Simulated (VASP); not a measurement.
# K2OsCl4O (a cell with a defect) in VASP: notebook, part 2 of 2

VASP 6.6.1. Earlier steps stand in the parts before.

### Step 3. Single point, PBE

INCAR reads:

```
PREC = Accurate
ENCUT = 520
EDIFF = 1E-6
ISMEAR = -1
SIGMA = 0.05
LREAL = F
LASPH = T
NELM = 100
ALGO = Normal
ISIF = 2
LWAVE = F
LCHARG = F
GGA = PE
NBANDS = 40
```

KPOINTS reads:

```
regular mesh
0
Gamma
  3 3 3
```

POSCAR reads:

```
K2OsCl4O
1.0
   -3.4101610000      3.4692450000      4.4648480000
    3.4818250000     -3.3563480000      4.4319100000
    3.4808770000      3.4270630000     -4.3746670000
K Os O Cl
2 1 1 4
Direct
    0.7383857790      0.2338343581      0.4533906463
    0.2832689734      0.7034638201      0.5008171475
    0.9992048557      0.0103634499      1.0021335747
    0.1782946097      0.2024040696     -0.0046463076
    0.2084551177      0.2152565075      0.4714786025
    0.2014115857      0.7352449003     -0.0033402905
    0.7655587264      0.7688342426      0.5152141903
    0.6733684975      0.2796079809      0.9630679081
```

Potentials or basis: VASP PAW PBE potentials, release 64 (K_sv, Os, O, Cl).

Command:

```console
cat potpaw_PBE.64/K_sv/POTCAR potpaw_PBE.64/Os/POTCAR potpaw_PBE.64/O/POTCAR potpaw_PBE.64/Cl/POTCAR > POTCAR
mpirun -np 1 vasp_std > vasp.out
```

OUTCAR:

```text
PREC = Accurate
   ENCUT = 520
   EDIFF = 1E-6
   ISMEAR = -1
   LREAL = F
   LASPH = T
   NELM = 100
   ISIF = 2
   GGA = PE

 ion  position               nearest neighbor table
   1  0.738  0.234  0.453-   5 3.07   8 3.20
   2  0.283  0.703  0.501-   5 3.11   7 3.13   6 3.21
   3  0.999  0.010  0.002-   4 1.68   5 2.33   6 2.33   7 2.41   8 2.89
   4  0.178  0.202  0.995-   3 1.68
   5  0.208  0.215  0.471-   3 2.33   1 3.07   2 3.11
   6  0.201  0.735  0.997-   3 2.33   2 3.21
[... 808 lines left out ...]
  Total        0.1181366      0.3911495      8.2889984      1.9028736     -0.2817041      0.4832086
  in kB        0.8864293      2.9349606     62.1958705     14.2780676     -2.1137455      3.6257194
  external PRESSURE =      22.0057535 kB  Pullay stress =       0.0000000 kB

 VOLUME and BASIS-vectors are now :
 -----------------------------------------------------------------------------
  energy-cutoff  :      520.00
  volume of cell :      213.53
      direct lattice vectors                 reciprocal lattice vectors
    -3.410161000  3.469245000  4.464848000    -0.002367532  0.143583150  0.110597541
     3.481825000 -3.356348000  4.431910000     0.142737111 -0.002918930  0.111287778
     3.480877000  3.427063000 -4.374667000     0.142188505  0.143585901 -0.002967397

 POSITION                                       TOTAL-FORCE (eV/Angst)
 -----------------------------------------------------------------------------------
     -0.12565      3.33061      2.34968         0.204494     -0.075739     -0.190136
      3.22663      0.33799      2.19153         0.190809     -0.274937      0.014989
     -3.36394      3.43902      4.49789        -0.620688     -0.369417     -3.728608
      3.56143      3.35035     -2.66125         0.613333     -0.399558      4.832759
      1.67978      1.61649     -0.17784        -0.021476     -0.109092     -0.421541
      5.34240      1.64662     -0.20224         0.303772     -0.233782     -0.202234
      1.85966      1.84111      4.57162         0.208914      0.188393     -0.405442
      2.02957      4.69811      0.03258        -0.879158      1.274134      0.100212
 -----------------------------------------------------------------------------------
    total drift:                               -0.000103     -0.000165     -0.000203

  FREE ENERGIE OF THE ION-ELECTRON SYSTEM (eV)
  ---------------------------------------------------
  free  energy   TOTEN  =       -32.9644500797 eV

  energy  without entropy=      -32.8509509454  energy(sigma->0) =      -32.90770051
```

OSZICAR:

```text
N       E                     dE             d eps       ncg     rms          rms(c)
DAV:   1     0.471551583089E+03    0.47155E+03   -0.27341E+04  1120   0.132E+03
DAV:   2     0.525630914502E+01   -0.46630E+03   -0.45245E+03  1480   0.352E+02
DAV:   3    -0.362045498502E+02   -0.41461E+02   -0.41034E+02  1576   0.946E+01
DAV:   4    -0.372694037477E+02   -0.10649E+01   -0.10583E+01  1504   0.166E+01
DAV:   5    -0.373418196741E+02   -0.72416E-01   -0.72374E-01  1784   0.287E+00    0.361E+01
DAV:   6    -0.345621077496E+02    0.27797E+01   -0.21851E+01  1584   0.231E+01    0.173E+01
DAV:   7    -0.337822394907E+02    0.77987E+00   -0.29663E+01  1688   0.188E+01    0.165E+01
DAV:   8    -0.331008987701E+02    0.68134E+00   -0.24822E+00  1608   0.550E+00    0.528E+00
DAV:   9    -0.329802653765E+02    0.12063E+00   -0.10939E+00  1568   0.320E+00    0.254E+00
DAV:  10    -0.329669831432E+02    0.13282E-01   -0.22271E-01  1440   0.113E+00    0.104E+00
DAV:  11    -0.329643228417E+02    0.26603E-02   -0.36849E-02  1504   0.544E-01    0.602E-01
DAV:  12    -0.329641330944E+02    0.18975E-03   -0.90663E-03  1360   0.216E-01    0.212E-01
DAV:  13    -0.329641799100E+02   -0.46816E-04   -0.13216E-03  1464   0.101E-01    0.992E-02
DAV:  14    -0.329643701082E+02   -0.19020E-03   -0.40988E-04  1344   0.748E-02    0.338E-02
DAV:  15    -0.329644358943E+02   -0.65786E-04   -0.92978E-05  1400   0.371E-02    0.221E-02
DAV:  16    -0.329644477322E+02   -0.11838E-04   -0.28141E-05  1368   0.197E-02    0.924E-03
DAV:  17    -0.329644498255E+02   -0.20933E-05   -0.62401E-06  1232   0.911E-03    0.700E-03
DAV:  18    -0.329644500797E+02   -0.25413E-06   -0.16111E-06  1016   0.500E-03
   1 F= -.32964450E+02 E0= -.32907701E+02  d E =-.113499E+00
```

stdout:

```text
POSCAR found type information on POSCAR K OsO Cl
 POSCAR found :  4 types and       8 ions
 scaLAPACK will be used
 LDA part: xc-table for (Slater+PW92), standard interpolation
 POSCAR, INCAR and KPOINTS ok, starting setup
 FFT: planning ... GRIDC
 FFT: planning ... GRID_SOFT
 FFT: planning ... GRID
 WAVECAR not read
 entering main loop
```

Wall time 2.3 min (1 thread of AMD EPYC 9R45 (Zen 5), shared host); peak memory 0.38 GiB.

Results:

```
Free energy            : -32.9645 eV
Pressure               : 2.2 GPa
Largest force          : 4.888 eV/Å
Band gap on the k mesh : none (metal or under the smearing width)
```

Forces in eV/Å, atoms in the order of the input:
```
K    0.204 -0.076 -0.190
K    0.191 -0.275  0.015
Os  -0.621 -0.369 -3.729
O    0.613 -0.400  4.833
Cl  -0.021 -0.109 -0.422
Cl   0.304 -0.234 -0.202
Cl   0.209  0.188 -0.405
Cl  -0.879  1.274  0.100
```

Caveat: the k mesh is coarse (spacing up to 0.42 Å⁻¹), so the values aren't converged. The run has no spin-orbit coupling, so splittings on Os are missing.
